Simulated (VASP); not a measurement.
# V2Cl2O (a cell with a defect) in VASP: single point with PBE+U

Aim: the single point of V2Cl2O (a cell with a defect) with PBE+U.

Everything below comes from runs of VASP 6.6.1. Logs are shortened: lines on timing, memory, paths and dates and some standing lists are left out, and cuts for length are marked.

### 1 Starting point

The cell holds a defect, 5 atoms: a = 3.569 Å, b = 3.200 Å, c = 8.011 Å, α = 90.11°, β = 90.38°, γ = 89.89°.

The cell was built by a generator and needn't be a form met in nature.

### 2 Single point, PBE+U, collinear spin, twin_end start

INCAR reads:

```
PREC     = Accurate       # precision mode
ENCUT    = 520            # plane-wave cutoff, eV
EDIFF    = 1E-6           # SCF threshold, eV
ISMEAR   = 1              # smearing method
SIGMA    = 0.0775         # smearing width, eV
LREAL    = F              # projectors in reciprocal space
LASPH    = T              # aspherical terms in the spheres
NELM     = 150            # most SCF steps
ALGO     = Normal         # electronic algorithm
ISIF     = 2              # what is computed and relaxed
LWAVE    = F              # write WAVECAR
LCHARG   = F              # write CHGCAR
ISPIN    = 2              # spin polarisation
MAGMOM   = 2.54 -2.48 -0.01 0 -0.01 # initial moments
LORBIT   = 11             # projections on sites
LMAXMIX  = 4              # l up to which the mixer works
LDAU     = T              # DFT+U
LDAUTYPE = 1            
LDAUL    = 2 -1 -1        # shell
LDAUU    = 7.77 0 0       # U, eV
LDAUJ    = 0.44 0 0     
LDAUPRINT= 1            
GGA      = PE             # functional
NBANDS   = 35             # bands
```

KPOINTS reads:

```
Automatic mesh
0
Gamma
  5 6 3
  0.5 0 0
```

POSCAR reads:

```
V2Cl2O
1.0
    3.5689780000      0.0033340000     -0.0118780000
    0.0029850000      3.2001720000     -0.0030100000
   -0.0265100000     -0.0075040000      8.0111730000
V O Cl
2 1 2
Direct
    0.4233623811      0.2601647849      0.1697434592
    0.9283569052      0.7672848557      0.8394975079
    0.9150628215      0.2717419688      0.0115918983
    0.0076374754      0.7606584255      0.3381714615
    0.4272224167      0.1934969652      0.6812746731
```

Potentials or basis: VASP PAW PBE potentials, release 64 (V_sv, O, Cl).

On the command line:

```sh
$ cat potpaw_PBE.64/V_sv/POTCAR potpaw_PBE.64/O/POTCAR potpaw_PBE.64/Cl/POTCAR > POTCAR
$ mpirun -np 1 vasp_std > vasp.out
```

OUTCAR:

```text
PREC = Accurate
   ENCUT = 520
   EDIFF = 1E-6
   ISMEAR = 1
   LREAL = F
   LASPH = T
   NELM = 150
   ISIF = 2
   ISPIN = 2
   LORBIT = 11
   GGA = PE

 ion  position               nearest neighbor table
   1  0.423  0.260  0.170-   3 2.17   3 2.21   4 2.57   4 2.57
   2  0.928  0.767  0.839-   3 2.10   3 2.12   5 2.58   5 2.59
   3  0.915  0.272  0.012-   2 2.10   2 2.12   1 2.17   1 2.21
   4  0.008  0.761  0.338-   1 2.57   1 2.57
   5  0.427  0.193  0.681-   2 2.58   2 2.59

  LATTYP: Found a triclinic cell.
 ALAT       =     7.3223491630
 B/A-ratio  =     0.4370420935
 C/A-ratio  =     1.4605232177
 COS(alpha) =     0.0001604073
 COS(beta)  =     0.3230386438
 COS(gamma) =     0.8731727071

  Lattice vectors:

 A1 = (  -3.5630080000,   6.3970100000,   0.0058580000)
 A2 = (   0.0029850000,   3.2001720000,  -0.0030100000)
 A3 = (  -7.1114460000,   0.0008360000,  -7.9874170000)

Analysis of symmetry for initial positions (statically):
=====================================================================
 Subroutine PRICEL returns:
 Original cell was already a primitive cell.

 Routine SETGRP: Setting up the symmetry group for a
 triclinic supercell.

 Subroutine GETGRP returns: Found  1 space group operations
 (whereof  1 operations were pure point group operations)
 out of a pool of  2 trial point group operations.

The static configuration has the point symmetry C_1 .

Analysis of symmetry for dynamics (positions and initial velocities):
=====================================================================
 Subroutine PRICEL returns:
 Original cell was already a primitive cell.

 Routine SETGRP: Setting up the symmetry group for a
 triclinic supercell.

 Subroutine GETGRP returns: Found  1 space group operations
 (whereof  1 operations were pure point group operations)
 out of a pool of  2 trial point group operations.

The dynamic configuration has the point symmetry C_1 .

Analysis of structural, dynamic, and magnetic symmetry:
=====================================================================
 Subroutine PRICEL returns:
 Original cell was already a primitive cell.

 Routine SETGRP: Setting up the symmetry group for a
 triclinic supercell.

 Subroutine GETGRP returns: Found  1 space group operations
 (whereof  1 operations were pure point group operations)
 out of a pool of  2 trial point group operations.

The overall configuration has the point symmetry C_1 .

 Subroutine INISYM returns: Found  1 space group operations
 (whereof  1 operations are pure point group operations),
 and found     1 'primitive' translations

----------------------------------------------------------------------------------------

                                     Primitive cell

  volume of cell :      91.4972

  direct lattice vectors                    reciprocal lattice vectors
     3.568978000  0.003334000 -0.011878000     0.280195585 -0.000260484  0.000926959
     0.002985000  3.200172000 -0.003010000    -0.000290939  0.312483750  0.000291738
    -0.026510000 -0.007504000  8.011173000     0.000415331  0.000117022  0.124827149

  length of vectors
     3.568999323  3.200174808  8.011220377     0.280197239  0.312484021  0.124827895

  position of ions in fractional coordinates (direct lattice)
     0.423362381  0.260164785  0.169743459
     0.928356905  0.767284856  0.839497508
     0.915062822  0.271741969  0.011591898
     0.007637475  0.760658425  0.338171461
     0.427222417  0.193496965  0.681274673

  ion indices of the primitive-cell ions
   primitive index   ion index
                 1           1
                 2           2
                 3           3
                 4           4
                 5           5
[... 100 lines left out ...]
   J (eV)           for each species LDAUJ =   0.4  0.0  0.0
   GGA     = PE    functional components
   LHFCALC =     F    Hartree Fock is set to
   AEXX    =    0.0000 exact exchange contribution
   IVDW    =     0    specifies the selected vdW correction
   LEPSILON=     F    determine dielectric tensor
   LRPA    =     F    only Hartree local field effects (RPA)
 spin polarized calculation
 Methfessel and Paxton  Order N= 1 SIGMA  =   0.08
  energy-cutoff  :      520.00
  volume of cell :       91.50
 maximum number of plane-waves:      2494
 NGX is ok and might be reduce to    28
   NGX = 13   NGY = 11   NGZ = 29

 number of electron      46.0000001 magnetization      -0.0000073

atom =   1  type =  1  l = 2

 onsite density matrix

spin component  1

  0.3927  0.4274  0.0033  0.0127 -0.0084
  0.4274  0.5754 -0.0002  0.0100  0.0131
  0.0033 -0.0002  0.9105 -0.0978 -0.0382
  0.0127  0.0100 -0.0978  0.1551 -0.2344
 -0.0084  0.0131 -0.0382 -0.2344  0.8240

spin component  2

  0.0274 -0.0118  0.0001 -0.0015  0.0000
 -0.0118  0.0207 -0.0005 -0.0004 -0.0004
  0.0001 -0.0005  0.0097 -0.0003 -0.0034
 -0.0015 -0.0004 -0.0003  0.0576  0.0025
  0.0000 -0.0004 -0.0034  0.0025  0.0238

 occupancies and eigenvectors

  o =  0.0089  v =  0.0000  0.0000  0.0000  0.0000  0.0000 -0.0749 -0.1253 -0.9639  0.0020 -0.2225      0.0000  0.0000  0.0000  0.0000  0.0000  0.0000  0.0000  0.0000  0.0000  0.0000
  o =  0.0118  v =  0.0000  0.0000  0.0000  0.0000  0.0000 -0.5985 -0.7873  0.1446 -0.0259  0.0184      0.0000  0.0000  0.0000  0.0000  0.0000  0.0000  0.0000  0.0000  0.0000  0.0000
  o =  0.0244  v =  0.0000  0.0000  0.0000  0.0000  0.0000 -0.0245  0.0030 -0.2228 -0.0779  0.9714      0.0000  0.0000  0.0000  0.0000  0.0000  0.0000  0.0000  0.0000  0.0000  0.0000
  o =  0.0363  v =  0.0000  0.0000  0.0000  0.0000  0.0000  0.7956 -0.6036  0.0103  0.0429  0.0277      0.0000  0.0000  0.0000  0.0000  0.0000  0.0000  0.0000  0.0000  0.0000  0.0000
  o =  0.0467  v =  0.7765 -0.6289  0.0012  0.0272  0.0273  0.0000  0.0000  0.0000  0.0000  0.0000      0.0000  0.0000  0.0000  0.0000  0.0000  0.0000  0.0000  0.0000  0.0000  0.0000
  o =  0.0578  v =  0.0000  0.0000  0.0000  0.0000  0.0000 -0.0516  0.0061 -0.0122  0.9957  0.0757      0.0000  0.0000  0.0000  0.0000  0.0000  0.0000  0.0000  0.0000  0.0000  0.0000
  o =  0.0678  v =  0.0387 -0.0063 -0.1234 -0.9455 -0.2988  0.0000  0.0000  0.0000  0.0000  0.0000      0.0000  0.0000  0.0000  0.0000  0.0000  0.0000  0.0000  0.0000  0.0000  0.0000
  o =  0.8965  v =  0.0095 -0.0145 -0.2487  0.3216 -0.9135  0.0000  0.0000  0.0000  0.0000  0.0000      0.0000  0.0000  0.0000  0.0000  0.0000  0.0000  0.0000  0.0000  0.0000  0.0000
  o =  0.9214  v =  0.6286  0.7766  0.0367  0.0187 -0.0092  0.0000  0.0000  0.0000  0.0000  0.0000      0.0000  0.0000  0.0000  0.0000  0.0000  0.0000  0.0000  0.0000  0.0000  0.0000
  o =  0.9254  v =  0.0175  0.0334 -0.9600  0.0390  0.2747  0.0000  0.0000  0.0000  0.0000  0.0000      0.0000  0.0000  0.0000  0.0000  0.0000  0.0000  0.0000  0.0000  0.0000  0.0000

atom =   2  type =  1  l = 2

 onsite density matrix

spin component  1

  0.0279 -0.0021  0.0001 -0.0093 -0.0001
 -0.0021  0.0700  0.0003 -0.0004 -0.0032
  0.0001  0.0003  0.0133 -0.0006  0.0014
 -0.0093 -0.0004 -0.0006  0.0211  0.0008
 -0.0001 -0.0032  0.0014  0.0008  0.0263

spin component  2

  0.4112  0.0159  0.0011  0.4330  0.0104
  0.0159  0.1706 -0.1145  0.0119  0.2234
  0.0011 -0.1145  0.9062  0.0026  0.0429
  0.4330  0.0119  0.0026  0.5560 -0.0174
  0.0104  0.2234  0.0429 -0.0174  0.8356

 occupancies and eigenvectors

  o =  0.0130  v =  0.1722 -0.0031  0.9360  0.2857 -0.1128  0.0000  0.0000  0.0000  0.0000  0.0000      0.0000  0.0000  0.0000  0.0000  0.0000  0.0000  0.0000  0.0000  0.0000  0.0000
  o =  0.0147  v = -0.5467 -0.0276  0.3347 -0.7670  0.0009  0.0000  0.0000  0.0000  0.0000  0.0000      0.0000  0.0000  0.0000  0.0000  0.0000  0.0000  0.0000  0.0000  0.0000  0.0000
  o =  0.0262  v =  0.0854  0.0745  0.1082 -0.0152  0.9875  0.0000  0.0000  0.0000  0.0000  0.0000      0.0000  0.0000  0.0000  0.0000  0.0000  0.0000  0.0000  0.0000  0.0000  0.0000
  o =  0.0344  v =  0.8134  0.0350  0.0157 -0.5743 -0.0836  0.0000  0.0000  0.0000  0.0000  0.0000      0.0000  0.0000  0.0000  0.0000  0.0000  0.0000  0.0000  0.0000  0.0000  0.0000
  o =  0.0441  v =  0.0000  0.0000  0.0000  0.0000  0.0000  0.7619  0.0293  0.0065 -0.6462 -0.0329      0.0000  0.0000  0.0000  0.0000  0.0000  0.0000  0.0000  0.0000  0.0000  0.0000
  o =  0.0704  v = -0.0496  0.9962  0.0036  0.0009 -0.0713  0.0000  0.0000  0.0000  0.0000  0.0000      0.0000  0.0000  0.0000  0.0000  0.0000  0.0000  0.0000  0.0000  0.0000  0.0000
  o =  0.0840  v =  0.0000  0.0000  0.0000  0.0000  0.0000 -0.0450  0.9451  0.1467  0.0059 -0.2885      0.0000  0.0000  0.0000  0.0000  0.0000  0.0000  0.0000  0.0000  0.0000  0.0000
  o =  0.9016  v =  0.0000  0.0000  0.0000  0.0000  0.0000 -0.0309 -0.3226  0.3124 -0.0025 -0.8930      0.0000  0.0000  0.0000  0.0000  0.0000  0.0000  0.0000  0.0000  0.0000  0.0000
  o =  0.9231  v =  0.0000  0.0000  0.0000  0.0000  0.0000 -0.6414 -0.0112 -0.1223 -0.7572 -0.0145      0.0000  0.0000  0.0000  0.0000  0.0000  0.0000  0.0000  0.0000  0.0000  0.0000
  o =  0.9269  v =  0.0000  0.0000  0.0000  0.0000  0.0000 -0.0722 -0.0424  0.9305 -0.0952  0.3436      0.0000  0.0000  0.0000  0.0000  0.0000  0.0000  0.0000  0.0000  0.0000  0.0000

 number of electron      46.0000001 magnetization       0.0000640

 Free energy of the ion-electron system (eV)
  ---------------------------------------------------
  ext. energy  EPLUGINS =         0.00000000
  ---------------------------------------------------
  free energy    TOTEN  =       -26.61770917 eV

  energy without entropy =      -26.61818511  energy(sigma->0) =      -26.61786782

 E-fermi :   3.5730     XC(G=0):  -9.7714

 val. band max:        3.5369086603   @ k =   0.5000  -0.0000   0.3333
 cond. band min:       6.4604506329   @ k =   0.1000   0.0000   0.0000
 fundamental gap:      2.9235419726
 Fermi energy:         3.5729972731

 spin component 1

 k-point     1 :       0.1000    0.0000    0.0000
  band No.  band energies     occupation
      1     -60.2183      1.00000
      2     -57.0937      1.00000
      3     -34.1443      1.00000
      4     -34.0734      1.00000
      5     -34.0201      1.00000
      6     -31.3069      1.00000
[... 1817 lines left out ...]
     34      12.4395      0.00000
     35      13.7342      0.00000

 [... further k-points ...]
[... 5 lines left out ...]
  --------------------------------------------------------------------------------------
  -------------------------------------------------------------------------------------
  Total       -2.4477681      5.5208763      2.0319711      0.1338954      0.3073764      0.6365493
  in kB      -42.8620648     96.6742562     35.5811797      2.3445987      5.3823678     11.1464058
  external PRESSURE =      29.7977904 kB  Pullay stress =       0.0000000 kB

 VOLUME and BASIS-vectors are now :
 -----------------------------------------------------------------------------
  energy-cutoff  :      520.00
  volume of cell :       91.50
      direct lattice vectors                 reciprocal lattice vectors
     3.568978000  0.003334000 -0.011878000     0.280195585 -0.000260484  0.000926959
     0.002985000  3.200172000 -0.003010000    -0.000290939  0.312483750  0.000291738
    -0.026510000 -0.007504000  8.011173000     0.000415331  0.000117022  0.124827149

 POSITION                                       TOTAL-FORCE (eV/Angst)
 -----------------------------------------------------------------------------------
      1.50725      0.83271      1.35403         0.134857      0.002006      0.011515
      3.29332      2.45224      6.71202        -0.008598     -0.123706     -0.141984
      3.26634      0.87258      0.08118        -0.064878      0.044559      0.103456
      0.02056      2.43173      2.70677        -0.068809     -0.004717      0.021856
      1.50726      0.61554      5.45215         0.007427      0.081858      0.005157
 -----------------------------------------------------------------------------------
    total drift:                               -0.000613     -0.000681     -0.000058

  FREE ENERGIE OF THE ION-ELECTRON SYSTEM (eV)
  ---------------------------------------------------
  free  energy   TOTEN  =       -26.6177091749 eV

  energy  without entropy=      -26.6181851145  energy(sigma->0) =      -26.61786782

 total charge

# of ion       s       p       d       tot
------------------------------------------
    1        2.154   6.086   2.979  11.218
    2        2.159   6.100   3.019  11.278
    3        1.550   3.474   0.000   5.025
    4        1.600   3.565   0.000   5.165
    5        1.599   3.570   0.000   5.169
--------------------------------------------------
tot          9.062  22.795   5.998  37.855

 magnetization (x)

# of ion       s       p       d       tot
------------------------------------------
    1        0.030   0.018   2.707   2.755
    2       -0.026  -0.018  -2.709  -2.754
    3       -0.000  -0.006   0.000  -0.006
    4        0.002  -0.002   0.000  -0.000
    5       -0.002  -0.001   0.000  -0.003
--------------------------------------------------
tot          0.004  -0.009  -0.002  -0.007
```

It took 7.9 min on 1 thread of Intel Xeon Platinum 8375C at 2.90GHz (Ice Lake), shared host; peak memory 0.37 GiB.

Results:

```
Free energy                                           : -26.6177 eV
Pressure                                              : 3.0 GPa
Largest force                                         : 0.189 eV/Å
Band gap on the k mesh                                : 2.92 eV, indirect (least direct gap 3.06 eV)
Net moment                                            : 0.00 μB per cell
Site moments                                          : V +2.75, -2.75; O -0.01; Cl -0.00 μB
Valence electrons inside the program's atomic spheres : V 11.22, 11.28; O 5.03; Cl 5.17
```

Forces in eV/Å, atoms in the order of the input:
```
V    0.135  0.002  0.012
V   -0.009 -0.124 -0.142
O   -0.065  0.045  0.103
Cl  -0.069 -0.005  0.022
Cl   0.007  0.082  0.005
```

Eigenvalues of the final occupation matrices:
| site | spin | trace | eigenvalues |
| --- | --- | --- | --- |
| site 1 d | 1 | 2.86 | 0.05 0.07 0.90 0.92 0.93 |
| site 1 d | 2 | 0.14 | 0.01 0.01 0.02 0.04 0.06 |
| site 2 d | 1 | 0.16 | 0.01 0.01 0.03 0.03 0.07 |
| site 2 d | 2 | 2.88 | 0.04 0.08 0.90 0.92 0.93 |
